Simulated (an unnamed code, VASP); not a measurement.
# Cross-check of Te2W between VASP and the unnamed code, part 2 of 3

One calculation is typed for both programs; each brings its own data sets. How far apart do they land? The cell is taken from a series of runs on this material, whose earlier steps may have relaxed, scaled, displaced or heated it; both programs get it as it stands.

VASP 6.6.1 and the unnamed code.

So far: Set-up; VASP: zone-centre phonons, PBEsol, pair 1.

## (3) the unnamed code: zone-centre phonons, PBEsol, pair 1

Level of this step: the unnamed code beside VASP: Kohn-Sham DFT, plane waves, PBEsol (unnamed code).

The unnamed code runs on its PAW soft_1 files.

The same cell, functional and mesh now go to the unnamed code, which takes its cutoff from its data sets.

File input.yaml:

```yaml
crystal:
  lattice:
    - [3.3904037455, 0.0, 0.0]
    - [-1.6952018727, 3.0269853326, 0.0]
    - [0.0, 0.0, 31.0]
  atoms:
    - { symbol: W, position: [0.3349911068, 0.6699822137, 0.3225806452] }
    - { symbol: Te, position: [0.6658377799, 0.3316755599, 0.3816906977] }
    - { symbol: Te, position: [0.6658377799, 0.3316755599, 0.2634705927] }
  periodic: [true, true, false]
kpoints:
  mp_grid: { grid: [9, 9, 1] }
hamiltonian:
  xc: pbesol
  pseudopotentials: { kind: paw, paw: { folder: soft_1 }, xc_functional: pbe }
scf:
  occupations: { method: fixed }
output:
  eigenvalues: true
phonons:
  method: dfpt
```

Started as:

```bash
$ dft run input.yaml --threads 4 --pin off --max-ram 16384MiB --backend cpu --events-out ev --progress --plain --runs-dir out
```

Numbers of over 12 decimals in the logs are rounded to 6 here.

Log:

```text
Warning: crystal.symmetry: narrowed to the stabiliser of the run's FFT grids — unitary ops 4 → 2. A phonons.method: dfpt run fills in the rows of the dynamical matrix that it does not solve by its symmetry operations, which is exact only for operations that map its FFT grids onto themselves: filled in by any other, the frequencies could depend on the order in which like atoms are typed, or, by more than the grids' own error, on where the crystal sits among the grids' points. Excluded: 2 operations. The run can therefore solve more perturbations, solve them on more k-points, or both, and cost more. [rest of the remark cut]
Engine: dft, aarch64-unknown-linux-gnu
Pseudopotentials: kind: paw
Pseudopotential: W, paw, valence charge 14, recommended cutoff 420 eV (normal), soft_1/W.paw
Pseudopotential: Te, paw, valence charge 16, recommended cutoff 420 eV (normal), soft_1/Te.paw
Functional definition: PBEsol
  exchange = pbesol_x
  correlation = pbesol_c
Crystal: 3 atoms, lattice volume = 318.144 Å³
Basis set: ecut = 420 eV, 6197 PW (Γ), exchange–correlation on 48×48×432 points (8 copies of the dense FFT grid, shifted against one another)
Bands: 28, of which v1, the nominal top of the filled ones, is band 23 counted from 1 (22 counted from 0)
Symmetry: 4 space group operations
k-points: 25 of 81 (irreducible under 2 space group operations, time reversal used)
Non-local potential: W, projectors of the file, l = 0: 3, l = 1: 2, l = 2: 2, l = 3: 1
Non-local potential: Te, projectors of the file, l = 0: 2, l = 1: 2, l = 2: 2, l = 3: 1
PAW form: soft (Blöchl's): semilocal exchange-correlation on the pseudo side does not see the compensation charge
PAW frozen core: W, regenerated for the run's functional, and the local potential with it (the file was generated under x = pbe(κ = 0.804, μ = 0.219515), c = pbe(β = 0.066725))
PAW frozen core: Te, regenerated for the run's functional, and the local potential with it (the file was generated under x = pbe(κ = 0.804, μ = 0.219515), c = pbe(β = 0.066725))
PAW one-centre angular grid: W, 590 points (default); XC on 64 Gauss nodes
PAW one-centre angular grid: Te, 590 points (default); XC on 64 Gauss nodes
Initial density: superposition of atomic densities (neutral atoms: chi_scale 0, normalization atom)
Initial wavefunctions: pseudopotential atomic-orbital guess
Functional: x = pbesol(κ = 0.804, μ = 0.123457), c = pbesol(β = 0.046)
SCF iter   1: F=—  HF=-24061.497531 eV  |F-HF|=—  |Δ(HF+E_count)|=         —  Δρ=1.50e-2  dr2=3.28e0  ethr=3.10e-3  ⟨swp⟩=7.4  Hψ=3695  notcnv=0  defer=68
preconditioner: auto → Resta (q_TF=auto, 1.977 Å⁻¹)  ε∞=2.2  [insulator: Δε(μ)=0.946 eV  Ē_g=7.909 eV  n_scr=18 (ndim 8)  ℏωp=8.8 eV  f_vac=0.742  ε∞_Penn≈2.2  vacuum switching on, ρ_ref=4.5e-3 e/Å³]
SCF iter   2: F=—  HF=-24061.337828 eV  |F-HF|=—  |Δ(HF+E_count)|=   1.60e-1  Δρ=1.66e-2  dr2=2.87e0  ethr=3.10e-3  ⟨swp⟩=5.1  Hψ=1947  notcnv=0  defer=63
SCF iter   3: F=—  HF=-24060.978500 eV  |F-HF|=—  |Δ(HF+E_count)|=   3.59e-1  Δρ=5.66e-3  dr2=1.76e-1  ethr=3.10e-3  ⟨swp⟩=4.0  Hψ=1298  notcnv=0  defer=71
SCF iter   4: F=—  HF=-24060.939552 eV  |F-HF|=—  |Δ(HF+E_count)|=   3.89e-2  Δρ=1.41e-3  dr2=4.85e-3  ethr=3.83e-4  ⟨swp⟩=3.7  Hψ=1371  notcnv=0  defer=74
SCF iter   5: F=—  HF=-24060.938441 eV  |F-HF|=—  |Δ(HF+E_count)|=   1.11e-3  Δρ=3.53e-4  dr2=8.15e-4  ethr=1.05e-5  ⟨swp⟩=4.3  Hψ=1720  notcnv=0  defer=75
SCF iter   6: F=—  HF=-24060.938459 eV  |F-HF|=—  |Δ(HF+E_count)|=   1.79e-5  Δρ=9.64e-5  dr2=6.80e-5  ethr=1.77e-6  ⟨swp⟩=3.2  Hψ=1257  notcnv=0  defer=75
SCF iter   7: F=—  HF=-24060.938463 eV  |F-HF|=—  |Δ(HF+E_count)|=   4.22e-6  Δρ=2.39e-5  dr2=4.25e-6  ethr=1.48e-7  ⟨swp⟩=3.1  Hψ=1160  notcnv=0  defer=74
SCF iter   8: F=—  HF=-24060.938546 eV  |F-HF|=—  |Δ(HF+E_count)|=   8.28e-5  Δρ=5.41e-6  dr2=1.26e-7  ethr=9.23e-9  ⟨swp⟩=3.6  Hψ=1666  notcnv=0  defer=74
SCF iter   9: F=—  HF=-24060.938546 eV  |F-HF|=—  |Δ(HF+E_count)|=   2.73e-8  Δρ=1.52e-6  dr2=1.48e-8  ethr=2.74e-10  ⟨swp⟩=3.7  Hψ=1629  notcnv=0  defer=74
SCF iter  10: F=—  HF=-24060.938546 eV  |F-HF|=—  |Δ(HF+E_count)|=   2.40e-9  Δρ=4.42e-7  dr2=6.92e-10  ethr=3.21e-11  ⟨swp⟩=3.8  Hψ=1553  notcnv=0  defer=74
SCF iter  11: F=-24060.938546 eV  HF=-24060.938546 eV  |F-HF|=3.64e-11  |Δ(HF+E_count)|=  1.93e-10  Δρ=9.62e-8  dr2=3.17e-11  ethr=1.00e-12  ⟨swp⟩=28.7  Hψ=8113  notcnv=0
SCF 1 converged in 11 iterations: F = -24060.938546 eV  dr2 = 3.17e-11
  greatest PAW one-centre occupation: 0.999 electrons in one spin orbital (limit 2), on the W atom at site 0 (counted from 0), in its partial waves of l = 0
DFPT response loops at Γ: preconditioner auto → none (the input reference at scf.mixing.eps_inf says where Resta's filter doesn't serve); β = 0.50; Broyden in place of MSR1
SCF converged after 11 iterations
Free energy (F): -24060.938546 eV
Harris-Foulkes:  -24060.938546 eV  (|F-HF|=3.64e-11)
Internal energy: -24060.938546 eV  (E = F + TS)
E sigma→0 (E₀):  -24060.938546 eV
Fermi energy:    -4.691346 eV
--- Per-component energies (eV) ---
  E_band       = -1405.738331
  E_kinetic    = 771.187222
  E_local      = -113562.057940  (includes V_loc(G=0)·N_el)
  E_nonlocal   = 115.969154
  E_hartree    = 56332.948138
  E_xc         = -509.879054
  E_vxc        = -436.264248  (∫ρ·V_xc dr)
  E_paw        = -17640.627072  (= ΣΔE_a)
  E_vpaw       = -960.469150  (= ΣTr[D̂ρ^β])
  E_aug_tail   = 0.000318  (compensation charges beyond the density's cutoff)
  E_ewald      = 50430.549208
  E_core_change = 0.971480  (= ΣΔE_core)
  E_smearing   = -0.000000  (= −TS)
  E_closure    = 0.000000  (closes the sum)
  Σ components = -24060.938546   (vs F -24060.938546, Δ=0.00e0)
--- Band table (eV; the first three rows and the last of 25) ---
  k-point 0: bands = [... 19 lower, -6.2096, -5.5297, -5.4902, -5.2921, -1.3660 (-1.3660°), -1.1698 (-1.1698°), -1.1336 (-1.1336°), -0.7958, ... 1 higher]
  k-point 1: bands = [... 19 lower, -6.0452, -5.6251, -5.5405, -5.4924, -2.1898, -1.9255, -1.1672 (-1.1672°), -0.9528, ... 1 higher]
  k-point 2: bands = [... 19 lower, -6.1379, -6.0664, -5.6977, -5.6051, -3.1314, -2.1941, -1.8741, -0.6386, ... 1 higher]
  k-point 24: bands = [... 19 lower, -7.8774, -7.2144, -6.1446, -5.2146, -3.3340, -2.4314, -2.2121, -0.6512, ... 1 higher]
  ° read free of the cell's end (the report's vacuum.weakly_bound_levels)
--- Phonons (Γ-DFPT): 9 representative perturbations + reference, on 25 of 81 k-points (Σ response iterations 36) ---
  ASR residual: 2.196e-4 → 0.000e0 eV/Å²; symmetrization residual: 2.321e-5 eV/Å²
  The last average, over the group as it would stand without the narrowing to the FFT grids, took up to 6.968e-6 eV/Å² of the zone centre's force constants
  ASR residual per site (eV/Å²): 2.20e-4 6.88e-5 7.72e-5
  Γ frequencies (cm⁻¹): 0.00 0.00 0.00 121.74 122.71 178.80 197.97 200.21 249.26
  non-analytic LO–TO correction: not included (Born effective charges unavailable; polar crystals: no LO–TO splitting at Γ)
```

Wall time 58 s (4 threads of Arm Neoverse V2, shared host); peak memory 1.2 GiB.

The column dr2 measures how far the density is from self-consistency, as an energy; F and HF (Harris–Foulkes) agree once it is small.

## (4) Differences

Known differences besides the potentials themselves: fixed occupations in the unnamed code, narrow Gaussian smearing in VASP; the unnamed code cuts the interaction across the vacuum, VASP repeats the sheet without a dipole correction; the data sets hold 46 valence electrons in the unnamed code (on its PAW soft_1 files) and 18 in VASP; the cutoff is 420 eV in the unnamed code and 600 eV in VASP; the unnamed code makes its cores anew for this functional, VASP keeps those of its PBE data sets. Total energies have different zeros and are not compared.

Both answers:

| quantity | unnamed code | VASP | difference |
| --- | --- | --- | --- |
| optical mode 1 (cm⁻¹) | 121.7 | 121.5 | +0.16 % |
| optical mode 2 (cm⁻¹) | 122.7 | 122.5 | +0.21 % |
| optical mode 3 (cm⁻¹) | 178.8 | 179.9 | -0.63 % |
| optical mode 4 (cm⁻¹) | 198.0 | 197.5 | +0.23 % |
| optical mode 5 (cm⁻¹) | 200.2 | 199.7 | +0.24 % |
| optical mode 6 (cm⁻¹) | 249.3 | 248.7 | +0.24 % |

Modes are paired by rising frequency, not by their patterns, so a pair may set unlike modes beside each other; they are those without the splitting of longitudinal modes. Where the cell holds vacuum, a pressure given here is an average over it and none of the material.

## (5) VASP: zone-centre phonons, PBEsol, pair 2

Second derivatives magnify differences that forces hide, and they need a tight electronic threshold.

File INCAR:

```
SYSTEM = Te2W
PREC = Accurate
ENCUT = 600
EDIFF = 1E-08
NELM = 120
ISMEAR = 0
SIGMA = 0.01
LREAL = .FALSE.
ALGO = Normal
GGA = PS
NBANDS = 15
LASPH = .TRUE.
LORBIT = 11
LWAVE = .FALSE.
LCHARG = .FALSE.
ISIF = 2
IBRION = 8
GGA_COMPAT = .FALSE.
EFERMI = MIDGAP
NELMDL = -8
KPAR = 2
```

File POSCAR:

```
Te2W
1.0
    3.4952615932      0.0000000000      0.0000000000
   -1.7476307966      2.9361757727      0.0000000000
    0.0000000000      0.0000000000     31.0000000000
W Te
1 2
Direct
    0.3315487471      0.6630974941      0.3225806452
    0.6675589598      0.3351179196      0.3816900704
    0.6675589598      0.3351179196      0.2634712200
```

File KPOINTS:

```
Automatic mesh
0
Gamma
9 9 1
0 0 0
```

PAW data sets: W and Te (PBE family, release 64).

Started as:

```bash
$ mpirun -np 2 vasp_std
```

Log:

```text
[banner, memory and clock lines left out]
running    2 mpi-ranks, on    1 nodes
[...]
[... a notice as in an earlier step ...]

 LDA part: xc-table for (Slater+PW92), standard interpolation
 POSCAR, INCAR and KPOINTS ok, starting setup
[...]
entering main loop
       N       E                     dE             d eps       ncg     rms          rms(c)
DAV:   1     0.124837824935E+03    0.12484E+03   -0.56181E+03   750   0.914E+02
DAV:   2    -0.751543144455E+01   -0.13235E+03   -0.12361E+03  1278   0.146E+02
DAV:   3    -0.214159150178E+02   -0.13900E+02   -0.13734E+02  1065   0.583E+01
DAV:   4    -0.218246899071E+02   -0.40877E+00   -0.40633E+00  1031   0.128E+01
[...]
DAV:  28    -0.210658964235E+02   -0.15738E-06   -0.76557E-10   614   0.209E-04    0.982E-05
DAV:  29    -0.210658964572E+02   -0.33704E-07    0.28099E-10   669   0.122E-04    0.160E-04
DAV:  30    -0.210658964650E+02   -0.78476E-08    0.88576E-10   690   0.528E-05
   1 F= -.21065896E+02 E0= -.21065896E+02  d E =0.000000E+00
[...]
RMM:  11    -0.359694894655E-01    0.42639E-07   -0.26882E-08  1333   0.122E-05    0.387E-06
RMM:  12    -0.359694746441E-01    0.14821E-07   -0.15801E-08  1345   0.599E-06    0.163E-06
RMM:  13    -0.359694789411E-01   -0.42969E-08   -0.16024E-08  1164   0.327E-06    0.817E-07
 first order change of Fermi-energy  -0.14476E+00
 force on displaced ion       2 direction 2 :   0.000  -7.445  -0.307
 Linear response progress:
  Degree of freedom:   6/  6
       N       E                     dE             d eps       ncg     rms          rms(c)
RMM:   1    -0.897892877915E-01   -0.89789E-01    0.56573E-02  1767   0.118E+00
RMM:   2    -0.886465537218E-01    0.11427E-02   -0.27875E-03  1217   0.333E-01    0.217E-01
RMM:   3    -0.884630075035E-01    0.18355E-03   -0.65693E-04  1248   0.143E-01    0.191E-01
RMM:   4    -0.884300199005E-01    0.32988E-04   -0.20452E-04  1246   0.646E-02    0.942E-02
[...]
RMM:  16    -0.884481447326E-01   -0.43973E-07   -0.61654E-07  1411   0.441E-05    0.281E-05
RMM:  17    -0.884481947949E-01   -0.50062E-07   -0.30722E-07  1454   0.487E-05    0.687E-06
RMM:  18    -0.884481964449E-01   -0.16500E-08    0.26863E-08  1431   0.233E-05    0.119E-05
 first order change of Fermi-energy   0.87933E-01
 force on displaced ion       2 direction 3 :  -0.000  -0.302 -13.696
 Linear response finished
```

Parts of OUTCAR (step 5):

```text
  Total        0.1821783      1.9555871     -0.1616466      0.0000000      0.0000000      0.0000000
  in kB        0.9174531      9.8483690     -0.8140551      0.0000000      0.0000000      0.0000000
  external PRESSURE =       3.3172557 kB  Pullay stress =       0.0000000 kB

 POSITION                                       TOTAL-FORCE (eV/Angst)
 -----------------------------------------------------------------------------------
      0.00000      1.94697     10.00000        -0.000000      0.002306      0.000000
      1.74763      0.98397     11.83239         0.000000     -0.001153     -0.042572
      1.74763      0.98397      8.16761         0.000000     -0.001153      0.042572
 -----------------------------------------------------------------------------------
    total drift:                                0.000000      0.000148     -0.000000

[... 1 part as in an earlier step ...]

[... 1 further part left out ...]
```

## (6) the unnamed code: zone-centre phonons, PBEsol, pair 2

The same cell, functional and mesh now go to the unnamed code, which takes its cutoff from its data sets.

The cell is taken from a series of runs on this material, whose earlier steps may have relaxed, scaled, displaced or heated it; both programs get it as it stands.

input.yaml, the sections that differ from step 3:

```yaml
crystal:
  lattice:
    - [3.4952615932, 0.0, 0.0]
    - [-1.7476307966, 2.9361757727, 0.0]
    - [0.0, 0.0, 31.0]
  atoms:
    - { symbol: W, position: [0.3315487471, 0.6630974941, 0.3225806452] }
    - { symbol: Te, position: [0.6675589598, 0.3351179196, 0.3816900704] }
    - { symbol: Te, position: [0.6675589598, 0.3351179196, 0.26347122] }
  periodic: [true, true, false]
# kpoints, hamiltonian, scf, output, phonons: as in step 3
```

Started as:

```bash
$ dft run input.yaml --threads 4 --pin off --max-ram 16384MiB --backend cpu --events-out ev --progress --plain --runs-dir out
```

Log:

```text
[...]
Crystal: 3 atoms, lattice volume = 318.144 Å³
Basis set: ecut = 420 eV, 6203 PW (Γ), exchange–correlation on 48×48×432 points (8 copies of the dense FFT grid, shifted against one another)
Bands: 28, of which v1, the nominal top of the filled ones, is band 23 counted from 1 (22 counted from 0)
Symmetry: 4 space group operations
[...]
k-point 24: bands = [... 19 lower, -7.8593, -7.3753, -6.2419, -5.0349, -3.2704, -2.6026, -2.3273, -0.7211, ... 1 higher]
  ° read free of the cell's end (the report's vacuum.weakly_bound_levels)
[...]
ASR residual: 8.689e-5 → 0.000e0 eV/Å²; symmetrization residual: 1.280e-5 eV/Å²
[...]
ASR residual per site (eV/Å²): 8.69e-5 3.77e-5 4.06e-5
  Γ frequencies (cm⁻¹): 0.00 0.00 0.00 121.86 122.60 178.84 197.58 200.56 249.27
[...]
[key lines of the parts left out:]
SCF converged after 11 iterations
Free energy (F): -24060.939235 eV
Fermi energy:    -4.691492 eV
```

It took 57 s on 4 threads of Arm Neoverse V2, shared host; peak memory 1.2 GiB.

## (7) Differences

What differs besides the data sets and the points named for the pairs above, as far as they apply: the data sets hold 46 valence electrons in the unnamed code (on its PAW soft_1 files) and 18 in VASP. Total energies have different zeros and are not compared.

The two programs side by side:

| quantity | unnamed code | VASP | difference |
| --- | --- | --- | --- |
| optical mode 1 (cm⁻¹) | 121.9 | 121.7 | +0.12 % |
| optical mode 2 (cm⁻¹) | 122.6 | 122.4 | +0.16 % |
| optical mode 3 (cm⁻¹) | 178.8 | 180.0 | -0.63 % |
| optical mode 4 (cm⁻¹) | 197.6 | 197.1 | +0.24 % |
| optical mode 5 (cm⁻¹) | 200.6 | 200.1 | +0.23 % |
| optical mode 6 (cm⁻¹) | 249.3 | 248.6 | +0.25 % |

Modes are paired by rising frequency, not by their patterns, so a pair may set unlike modes beside each other; they are those without the splitting of longitudinal modes. Where the cell holds vacuum, a pressure given here is an average over it and none of the material.

[end of part 2 of 3]

[Lines on the potential files, build, host, timing and source positions are cut from VASP's logs without a mark.]

[Logs are printed without paths, hosts, clocks, repeated set-up lines and the standing remarks that a program may print on its own settings, such as how far it seeks lower states.]

[Hosts, paths, dates, database ids (printed as entryN), source tags and the programs' standing remarks are cut or masked in the printed files.]

[VASP runs that did not converge can be left out without a line of their own.]
